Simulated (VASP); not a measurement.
# FeB2PbC2 (P-6m2) in VASP: single point with PBE

Aim: the single point of FeB2PbC2 with PBE.

All numbers are computed with VASP 6.6.1; they aren't measurements. Logs are shortened: lines on timing, memory, paths and dates and some standing lists are left out, and cuts for length are marked.

### 1 The cell of the first run

Symmetry: P-6m2, No. 187, hexagonal system. Conventional cell: a = 2.875 Å, b = 2.875 Å, c = 9.247 Å, α = 90.00°, β = 90.00°, γ = 120.00°. Pb (site symmetry -6m2) has 2 B at 2.75 Å and 6 Pb at 2.87 Å and 6 C at 3.13 Å within 3.6 Å. Fe (site symmetry -6m2) has 2 C at 1.97 Å and 6 B at 2.51 Å within 2.6 Å. C (site symmetry 3m) has 3 B at 1.66 Å and 1 Fe at 1.97 Å within 2.2 Å. B (site symmetry 3m) has 3 C at 1.66 Å within 2.2 Å.

### 2 Single point, PBE, collinear spin, ferromagnetic start

File INCAR:

```
SYSTEM = FeB2PbC2
PREC = Accurate
ENCUT = 520
EDIFF = 1E-6
ISMEAR = -1
SIGMA = 0.05
LREAL = .False.
LASPH = .True.
NELM = 150
ALGO = Normal
ISIF = 2
LWAVE = .False.
LCHARG = .False.
ISPIN = 2
MAGMOM = 0 3 0 0 0 0
LORBIT = 11
LMAXMIX = 4
GGA = PE
NBANDS = 31
```

File KPOINTS:

```
regular mesh
0
Gamma
  10 10 4
  0 0 0
```

File POSCAR:

```
FeB2PbC2
1.0
    2.8747279003      0.0000000000      0.0000000000
   -1.4373639502      2.4895873906      0.0000000000
    0.0000000000      0.0000000000      9.2468340621
Pb Fe C B
1 1 2 2
Direct
    0.6666666667      0.3333333333      0.5000000000
    0.0000000000      0.0000000000      0.0000000000
    0.0000000000      0.0000000000      0.2131539832
    0.0000000000      0.0000000000      0.7868460168
    0.6666666667      0.3333333333      0.2029290069
    0.6666666667      0.3333333333      0.7970709931
```

Potentials or basis: VASP PAW PBE potentials, release 64 (Pb_d, Fe, C, B).

Command:

```console
$ cat potpaw_PBE.64/Pb_d/POTCAR potpaw_PBE.64/Fe/POTCAR potpaw_PBE.64/C/POTCAR potpaw_PBE.64/B/POTCAR > POTCAR
$ mpirun -np 1 vasp_std > vasp.out
```

OUTCAR:

```text
SYSTEM = FeB2PbC2
   PREC = Accurate
   ENCUT = 520
   EDIFF = 1E-6
   ISMEAR = -1
   LREAL = .False.
   LASPH = .True.
   NELM = 150
   ISIF = 2
   ISPIN = 2
   LORBIT = 11
   GGA = PE

 ion  position               nearest neighbor table
   1  0.667  0.333  0.500-   5 2.75   6 2.75
   2  0.000  0.000  0.000-   3 1.97   4 1.97   5 2.51   6 2.51   5 2.51   6 2.51   5 2.51   6 2.51

   3  0.000  0.000  0.213-   5 1.66   5 1.66   5 1.66   2 1.97
   4  0.000  0.000  0.787-   6 1.66   6 1.66   6 1.66   2 1.97
   5  0.667  0.333  0.203-   3 1.66   3 1.66   3 1.66   2 2.51   2 2.51   2 2.51   1 2.75
   6  0.667  0.333  0.797-   4 1.66   4 1.66   4 1.66   2 2.51   2 2.51   2 2.51   1 2.75

  LATTYP: Found a hexagonal cell.
 ALAT       =     2.8747279003
 C/A-ratio  =     3.2165945379

  Lattice vectors:

 A1 = (   2.8747279003,   0.0000000000,   0.0000000000)
 A2 = (  -1.4373639502,   2.4895873906,   0.0000000000)
 A3 = (   0.0000000000,   0.0000000000,   9.2468340621)

Analysis of symmetry for initial positions (statically):
=====================================================================
 Subroutine PRICEL returns:
 Original cell was already a primitive cell.

 Routine SETGRP: Setting up the symmetry group for a
 hexagonal supercell.

 Subroutine GETGRP returns: Found 12 space group operations
 (whereof 12 operations were pure point group operations)
 out of a pool of 24 trial point group operations.

The static configuration has the point symmetry D_3h.

Analysis of symmetry for dynamics (positions and initial velocities):
=====================================================================
 Subroutine PRICEL returns:
 Original cell was already a primitive cell.

 Routine SETGRP: Setting up the symmetry group for a
 hexagonal supercell.

 Subroutine GETGRP returns: Found 12 space group operations
 (whereof 12 operations were pure point group operations)
 out of a pool of 24 trial point group operations.

The dynamic configuration has the point symmetry D_3h.

Analysis of structural, dynamic, and magnetic symmetry:
=====================================================================
 Subroutine PRICEL returns:
 Original cell was already a primitive cell.

 Routine SETGRP: Setting up the symmetry group for a
 hexagonal supercell.

 Subroutine GETGRP returns: Found 12 space group operations
 (whereof 12 operations were pure point group operations)
 out of a pool of 24 trial point group operations.

[... 141 lines left out ...]
  volume of cell :       66.18
 maximum number of plane-waves:      1816
 NGX is ok and might be reduce to    24
   NGX = 11   NGY = 11   NGZ = 35

 number of electron      36.0000007 magnetization       2.8740317

 Free energy of the ion-electron system (eV)
  ---------------------------------------------------
  ext. energy  EPLUGINS =         0.00000000
  ---------------------------------------------------
  free energy    TOTEN  =       -41.08580408 eV

  energy without entropy =      -41.07088462  energy(sigma->0) =      -41.07834435

 E-fermi :   7.1965     XC(G=0): -11.7356

 val. band max:        7.1449047590   @ k =   0.0000   0.0000   0.5000
 cond. band min:       7.2015286206   @ k =   0.4000   0.2000   0.2500
 fundamental gap:      0.0566238617
 Fermi energy:         7.1965466416

 spin component 1

 k-point     1 :       0.0000    0.0000    0.0000
  band No.  band energies     occupation
      1     -11.2123      1.00000
      2     -10.8194      1.00000
      3     -10.8194      1.00000
      4     -10.0228      1.00000
      5     -10.0228      1.00000
      6      -7.6658      1.00000
[... 781 lines left out ...]
     29      17.4788      0.00000
     30      19.0359      0.00000

 [... further k-points ...]

 spin component 2

 k-point     1 :       0.0000    0.0000    0.0000
  band No.  band energies     occupation
      1     -11.2023      1.00000
      2     -10.8076      1.00000
      3     -10.8076      1.00000
      4     -10.0180      1.00000
      5     -10.0180      1.00000
      6      -7.5754      1.00000
[... 781 lines left out ...]
     29      17.8769      0.00000
     30      19.2707      0.00000

 [... further k-points ...]

 [bands above 30 left out]

------------------------ aborting loop because EDIFF is reached ----------------------------------------

  FORCE on cell =-STRESS in cart. coord.  units (eV):
  Direction    XX          YY          ZZ          XY          YZ          ZX
  --------------------------------------------------------------------------------------
  -------------------------------------------------------------------------------------
  Total        0.0052774      0.0052774      0.1666979     -0.0000000      0.0000000      0.0000000
  in kB        0.1277663      0.1277663      4.0357435     -0.0000000      0.0000000      0.0000000
  external PRESSURE =       1.4304254 kB  Pullay stress =       0.0000000 kB

 VOLUME and BASIS-vectors are now :
 -----------------------------------------------------------------------------
  energy-cutoff  :      520.00
  volume of cell :       66.18
      direct lattice vectors                 reciprocal lattice vectors
     2.874727900  0.000000000  0.000000000     0.347859010  0.200836493  0.000000000
    -1.437363950  2.489587391  0.000000000     0.000000000  0.401672986  0.000000000
     0.000000000  0.000000000  9.246834062     0.000000000  0.000000000  0.108145122

 POSITION                                       TOTAL-FORCE (eV/Angst)
 -----------------------------------------------------------------------------------
      1.43736      0.82986      4.62342        -0.000000     -0.000000      0.000000
      0.00000      0.00000      0.00000         0.000000     -0.000000      0.000000
      0.00000      0.00000      1.97100         0.000000      0.000000      0.036584
      0.00000      0.00000      7.27583        -0.000000      0.000000     -0.036584
      1.43736      0.82986      1.87645         0.000000      0.000000      0.008087
      1.43736      0.82986      7.37038        -0.000000      0.000000     -0.008087
 -----------------------------------------------------------------------------------
    total drift:                               -0.000000      0.000000      0.000000

  FREE ENERGIE OF THE ION-ELECTRON SYSTEM (eV)
  ---------------------------------------------------
  free  energy   TOTEN  =       -41.0858040825 eV

  energy  without entropy=      -41.0708846206  energy(sigma->0) =      -41.07834435

 total charge

# of ion       s       p       d       tot
------------------------------------------
    1        1.423   0.912   9.867  12.202
    2        0.397   0.495   6.202   7.093
    3        0.846   1.586   0.000   2.433
    4        0.846   1.586   0.000   2.433
    5        0.669   1.202   0.000   1.872
    6        0.669   1.202   0.000   1.872
--------------------------------------------------
tot          4.852   6.984  16.068  27.904

 magnetization (x)

# of ion       s       p       d       tot
------------------------------------------
    1        0.005   0.016   0.001   0.022
    2        0.007   0.009   2.620   2.636
    3        0.002   0.060   0.000   0.062
    4        0.002   0.060   0.000   0.062
    5        0.006   0.004   0.000   0.011
    6        0.006   0.004   0.000   0.011
--------------------------------------------------
tot          0.029   0.154   2.621   2.804
```

OSZICAR:

```text
N       E                     dE             d eps       ncg     rms          rms(c)
DAV:   1     0.326014932122E+03    0.32601E+03   -0.16070E+04  5248   0.132E+03
DAV:   2    -0.148171812007E+02   -0.34083E+03   -0.31636E+03  5397   0.355E+02
[... 12 lines left out ...]
DAV:  15    -0.410858349426E+02   -0.16039E-04   -0.27194E-04  7159   0.134E-01    0.791E-02
DAV:  16    -0.410858223842E+02    0.12558E-04   -0.46204E-05  7728   0.524E-02    0.538E-02
DAV:  17    -0.410858119292E+02    0.10455E-04   -0.12010E-05  7675   0.311E-02    0.311E-02
DAV:  18    -0.410858051401E+02    0.67891E-05   -0.10393E-05  6082   0.407E-02    0.130E-02
DAV:  19    -0.410858040359E+02    0.11042E-05   -0.54005E-06  6371   0.215E-02    0.379E-03
DAV:  20    -0.410858040825E+02   -0.46611E-07   -0.51105E-07  3447   0.714E-03
   1 F= -.41085804E+02 E0= -.41078344E+02  d E =-.149195E-01  mag=     2.8740
```

stdout:

```text
POSCAR found type information on POSCAR PbFeC B
 POSCAR found :  4 types and       6 ions
 scaLAPACK will be used
 LDA part: xc-table for (Slater+PW92), standard interpolation
 POSCAR, INCAR and KPOINTS ok, starting setup
 FFT: planning ... GRIDC
 FFT: planning ... GRID_SOFT
 FFT: planning ... GRID
 WAVECAR not read
 entering main loop
```

Wall time 2.7 min (1 thread of Intel Xeon Platinum 8375C at 2.90GHz (Ice Lake), shared host); peak memory 0.32 GiB.

Results:

| Quantity | Value |
| --- | --- |
| Free energy | -41.0858 eV |
| Pressure | 0.1 GPa |
| Largest force | 0.037 eV/Å |
| Net moment | 2.87 μB per cell |
| Site moments | Pb +0.02; Fe +2.64; C +0.06; B +0.01 μB |
| Valence electrons inside the program's atomic spheres | Pb 12.20; Fe 7.09; C 2.43; B 1.87 |

Forces on the atoms (eV/Å):
```
Pb   0.000  0.000  0.000
Fe   0.000  0.000  0.000
C    0.000  0.000  0.037
C    0.000  0.000 -0.037
B    0.000  0.000  0.008
B    0.000  0.000 -0.008
```

Stress tensor (GPa, compression positive):
```
0.01 0.00 0.00
0.00 0.01 0.00
0.00 0.00 0.40
```

Caveat: spin-orbit coupling is left out, which moves the levels of the heavy elements; a cell with one magnetic atom can't hold antiferromagnetic order, which such compounds often take.
